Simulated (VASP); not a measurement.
# Sc2I with vdW-DF-cx: from relaxation to properties, part 2 of 6

Aim: relax Sc2I, then compute properties on the relaxed cell. The cell is invented: other elements were put on sites of a known structure type. It may not be a known or stable phase. The atoms of the start are displaced at random from the sites of a P-3m1 cell.

VASP 6.6.1, plane waves and PAW; the level of theory is named at each step.

Still holding for the runs below: This run has no spin polarisation. Its electron count is odd, so without a moment it is a metal by construction. The k-mesh is coarse for a metal.

So far. Step 2 (Rough relaxation of the start cell): It ends with a largest force of 0.014 eV/Å and a pressure of -0.05 GPa.

## 3. Relaxing cell and atoms (vdW-DF-cx)

Level of this step: vdW-DF-cx; plane waves and PAW (Sc_sv, I); invented cell (VASP).

Properties are meant for the cell that this level of theory prefers, so cell and atoms are relaxed first (ISIF = 3) until forces and stress are small; EDIFFG sets the threshold.

Contents of INCAR:

```
SYSTEM = Sc2I
PREC = Accurate
ENCUT = 400
EDIFF = 1E-06
NELM = 100
ISMEAR = -1
SIGMA = 0.05
LREAL = .FALSE.
ALGO = Normal
GGA = CX
AGGAC = 0
LUSE_VDW = .TRUE.
LASPH = .TRUE.
NBANDS = 20
LORBIT = 11
LWAVE = .FALSE.
LCHARG = .FALSE.
IBRION = 2
NSW = 60
ISIF = 3
EDIFFG = -0.01
```

Contents of POSCAR:

```
Sc2I
1.0
    3.1182465500     -1.8002421100      0.0000000000
    3.1182465500      1.8002421100      0.0000000000
   -0.0009077200      0.0000000000      6.8007338200
Sc I
2 1
Direct
    0.3360618360      0.3360618360      0.3590965640
    0.0030466310      0.0030466310      0.6962277610
    0.6688856510      0.6688856510      0.0281996750
```

Contents of KPOINTS:

```
Automatic mesh
0
Gamma
6 6 3
0 0 0
```

The projector-augmented-wave data sets are Sc_sv and I (PBE family, release 64).

The cell reached was symmetrised within 0.01 Å before this step, which raises the operations from 1 to 2, which the run then keeps.

Launch:

```console
$ mpirun -np 1 vasp_std
```

Output:

```text
[banner, memory and clock lines left out]
running    1 mpi-ranks, on    1 nodes
 distrk:  each k-point on    1 cores,    1 groups
 distr:  one band on    1 cores,    1 groups

 POSCAR found type information on POSCAR ScI
 POSCAR found :  2 types and       3 ions
 [... a notice as in an earlier step ...]

 [... a notice as in an earlier step ...]

 LDA part: xc-table for (Slater+PW92), standard interpolation
 POSCAR, INCAR and KPOINTS ok, starting setup
 FFT: planning ... GRIDC
 FFT: planning ... GRID_SOFT
 FFT: planning ... GRID
 WAVECAR not read
 entering main loop
       N       E                     dE             d eps       ncg     rms          rms(c)
DAV:   1     0.400593656721E+03    0.40059E+03   -0.11832E+04  1368   0.116E+03
DAV:   2     0.142091578984E+02   -0.38638E+03   -0.37968E+03  1968   0.560E+02
DAV:   3    -0.949257738554E+01   -0.23702E+02   -0.22947E+02  2224   0.155E+02
DAV:   4    -0.103209350459E+02   -0.82836E+00   -0.82029E+00  2272   0.223E+01
DAV:   5    -0.103316343369E+02   -0.10699E-01   -0.10682E-01  2304   0.300E+00    0.889E+00
DAV:   6    -0.874566742918E+01    0.15860E+01   -0.36997E+00  1872   0.210E+01    0.344E+00
DAV:   7    -0.848678238896E+01    0.25889E+00   -0.10933E+00  1896   0.849E+00    0.136E+00
DAV:   8    -0.847456744245E+01    0.12215E-01   -0.12726E-01  2152   0.461E+00    0.592E-01
DAV:   9    -0.847309202991E+01    0.14754E-02   -0.14802E-02  2160   0.144E+00    0.384E-01
DAV:  10    -0.847326497425E+01   -0.17294E-03   -0.62505E-03  2172   0.107E+00    0.174E-01
DAV:  11    -0.847302053129E+01    0.24444E-03   -0.28005E-03  2152   0.693E-01    0.516E-02
DAV:  12    -0.847301060847E+01    0.99228E-05   -0.33947E-04  2152   0.232E-01    0.175E-02
DAV:  13    -0.847300720592E+01    0.34025E-05   -0.18742E-05  2176   0.400E-02    0.545E-03
DAV:  14    -0.847300718547E+01    0.20451E-07   -0.12461E-06  1220   0.143E-02
   1 F= -.84730072E+01 E0= -.84589733E+01  d E =-.847301E+01
 curvature:   0.00 expect dE= 0.000E+00 dE for cont linesearch  0.000E+00
 trial: gam= 0.00000 g(F)=  0.228E-04 g(S)=  0.867E-04 ort = 0.000E+00 (trialstep = 0.100E+01)
 search vector abs. value=  0.109E-03
 bond charge predicted
       N       E                     dE             d eps       ncg     rms          rms(c)
DAV:   1    -0.847376724953E+01   -0.76004E-03   -0.27091E-02  2100   0.265E+00    0.183E-01
DAV:   2    -0.847314439703E+01    0.62285E-03   -0.24578E-03  1848   0.547E-01    0.587E-02
DAV:   3    -0.847307825138E+01    0.66146E-04   -0.26770E-04  2392   0.214E-01    0.293E-02
DAV:   4    -0.847306686484E+01    0.11387E-04   -0.11005E-04  2172   0.159E-01    0.205E-02
DAV:   5    -0.847306044361E+01    0.64212E-05   -0.22215E-05  2192   0.653E-02    0.117E-02
DAV:   6    -0.847305981805E+01    0.62555E-06   -0.32552E-06  1580   0.183E-02
   2 F= -.84730598E+01 E0= -.84590679E+01  d E =-.526326E-04
[...]
3 F= -.84730599E+01 E0= -.84590679E+01  d E =-.526793E-04
 curvature:  -0.51 expect dE=-0.685E-05 dE for cont linesearch -0.497E-06
 ZBRENT: accuracy reached
 trial: gam= 0.02770 g(F)=  0.101E-04 g(S)=  0.320E-05 ort = 0.103E-04 (trialstep = 0.101E+01)
 search vector abs. value=  0.140E-04
 bond charge predicted
       N       E                     dE             d eps       ncg     rms          rms(c)
DAV:   1    -0.847308117427E+01   -0.20814E-04   -0.18464E-03  2080   0.884E-01    0.277E-02
DAV:   2    -0.847307561773E+01    0.55565E-05   -0.15633E-04  2160   0.139E-01    0.133E-02
DAV:   3    -0.847307461635E+01    0.10014E-05   -0.33331E-05  2176   0.916E-02    0.951E-03
DAV:   4    -0.847307265137E+01    0.19650E-05   -0.10010E-05  1904   0.471E-02    0.352E-03
DAV:   5    -0.847307260281E+01    0.48557E-07   -0.93192E-07  1024   0.118E-02
   4 F= -.84730726E+01 E0= -.84590814E+01  d E =-.127380E-04
 ZBRENT: can't locate minimum, use default step
 trial-energy change:   -0.000013  1 .order   -0.000012   -0.000014   -0.000011
 step:   4.0235(harm=  4.3346)  dis= 0.00129  next Energy=    -8.473089 (dE=-0.295E-04)
 reached required accuracy - stopping structural energy minimisation
```

The job ended after 95 s (1 MPI rank of Intel Xeon 6975P-C (Granite Rapids), shared host; peak memory 0.37 GiB).

Parts of OUTCAR (step 3):

```text
  LATTYP: Found a base centered monoclinic cell.
 ALAT       =     6.2364931000
 B/A-ratio  =     0.5773251349
 C/A-ratio  =     1.0904740487
 COS(beta)  =    -0.0001334738

 Subroutine GETGRP returns: Found  2 space group operations
 (whereof  2 operations were pure point group operations)

The static configuration has the point symmetry C_1h.

 Found     34 irreducible k-points:

   k-points           NKPTS =     34   k-points in BZ     NKDIM =     34   number of bands    NBANDS=     20

   dimension x,y,z NGX =    24 NGY =   24 NGZ =   48
   dimension x,y,z NGXF=    48 NGYF=   48 NGZF=   96

   ENCUT  =  400.0 eV  29.40 Ry    5.42 a.u.   5.87  5.87 11.09*2*pi/ulx,y,z

   NELECT =      29.0000    total number of electrons

 E-fermi :   5.8925

 k-point     1 :       0.0000    0.0000    0.0000
  band No.  band energies     occupation
    ...
     10      -0.5417      2.00000
     11       2.4790      2.00000
     12       3.7445      2.00000
     13       3.7448      2.00000
     14       5.4429      1.99975
     15       6.8476      0.00000
     16       6.8479      0.00000
     17       7.1417      0.00000
     18       7.1423      0.00000
     19       7.4009      0.00000
    ...

 k-point     2 :       0.1667    0.0000   -0.0000
  band No.  band energies     occupation
    ...
     10      -0.2847      2.00000
     11       1.9773      2.00000
     12       3.0469      2.00000
     13       3.3431      2.00000
     14       5.5119      1.99901
     15       6.6668      0.00000
     16       6.9850      0.00000
     17       7.0181      0.00000
     18       7.3494      0.00000
     19       7.4850      0.00000
    ...

Total vdW correction in eV:      4.8327123

  Total       -0.0101353     -0.0101243     -0.0042565      0.0000000      0.0000000      0.0008172
  in kB       -0.2123539     -0.2121223     -0.0891819      0.0000000      0.0000000      0.0171216
  external PRESSURE =      -0.1712194 kB  Pullay stress =       0.0000000 kB

  energy-cutoff  :      400.00
  volume of cell :       76.47
      direct lattice vectors                 reciprocal lattice vectors
     3.118727485 -1.800495617  0.000106100     0.160321798 -0.277701315  0.000015926
     3.118727485  1.800495617  0.000106100     0.160321798  0.277701315  0.000015926
    -0.000676409  0.000000000  6.809088739    -0.000004996  0.000000000  0.146862530

 POSITION                                       TOTAL-FORCE (eV/Angst)
 -----------------------------------------------------------------------------------
      2.09593      0.00000      2.44541        -0.000647      0.000000      0.003776
      0.01784      0.00000      4.74154        -0.004663      0.000000      0.002941
      4.17282      0.00000      0.19107         0.005309      0.000000     -0.006717
 -----------------------------------------------------------------------------------
    total drift:                                0.001691     -0.000000      0.000184

  FREE ENERGIE OF THE ION-ELECTRON SYSTEM (eV)
  ---------------------------------------------------
  free  energy   TOTEN  =        -8.4730726028 eV

  energy  without entropy=       -8.4450902528  energy(sigma->0) =       -8.45908143

Total vdW correction in eV:      4.8326996

 total charge
# of ion       s       p       d       tot
------------------------------------------
    1        2.230   6.091   1.027   9.348
    2        2.230   6.091   1.027   9.347
    3        1.503   2.823   0.052   4.378
--------------------------------------------------
tot          5.963  15.005   2.105  23.073

[... 1 part as in an earlier step ...]

[... 7 further parts left out ...]
```

CONTCAR:

```
Sc2I
   1.00000000000000
     3.1187274854362288   -1.8004956172332356    0.0001060996796500
     3.1187274854362288    1.8004956172332356    0.0001060996796500
    -0.0006764087783457    0.0000000000000000    6.8090887390326440
  Sc              I
     2     1
Direct
     0.3360614592122315    0.3360614592122315    0.3591284740978603
     0.0029353326009192    0.0029353326009192    0.6963551778009798
     0.6689973261868414    0.6689973261868414    0.0280403481011641
```

The run keeps the 2 symmetry operations of its start, so it cannot find a distortion of lower symmetry.

Relaxation path:

```
step  energy less that of the first step (eV)  largest force (eV/Å)  pressure (GPa)  volume (Å³)
   1                                   0.0000                0.0160            0.07        76.35
   2                                  -0.0001                0.0115           -0.02        76.48
   3                                  -0.0001                0.0112           -0.01        76.49
   4                                  -0.0001                0.0086           -0.02        76.47
```

| cell as run | before | after | change |
| --- | --- | --- | --- |
| a (Å) | 3.601 | 3.601 | +0.0 % |
| b (Å) | 3.601 | 3.601 | +0.0 % |
| c (Å) | 6.801 | 6.809 | +0.1 % |
| volume (Å³/atom) | 25.45 | 25.49 | +0.2 % |

Final coordinates:

```xyz
3
Lattice="3.1187 -1.8005 0.0001 3.1187 1.8005 0.0001 -0.0007 0.0000 6.8091" Properties=species:S:1:pos:R:3 pbc="T T T"
Sc    2.0959    0.0000    2.4454
Sc    0.0178    0.0000    4.7415
I     4.1728    0.0000    0.1911
```

Numbers from this step:

- irreducible k-points: 34
- symmetry operations: 2
- free energy (TOTEN): -8.473 eV
- energy at zero smearing: -8.459 eV
- Fermi energy: 5.893 eV
- pressure: -0.01712 GPa
- SCF cycles over all ionic steps: 27

It ends with a largest force of 0.009 eV/Å and a pressure of -0.02 GPa.

[end of part 2 of 6]

[Lines on the potential files, build, host, timing and source positions are cut from VASP's logs without a mark.]

[Logs are printed without paths, hosts, clocks, repeated set-up lines and the standing remarks that a program may print on its own settings, such as how far it seeks lower states.]

[Hosts, paths, dates, database ids (printed as entryN), source tags and the programs' standing remarks are cut or masked in the printed files.]

[A measured line is paired with the nearest computed mode of its activity, which favours agreement.]

[In band tables of VASP the shares of atoms and orbitals are scaled to a sum of 1 inside the atoms' spheres.]
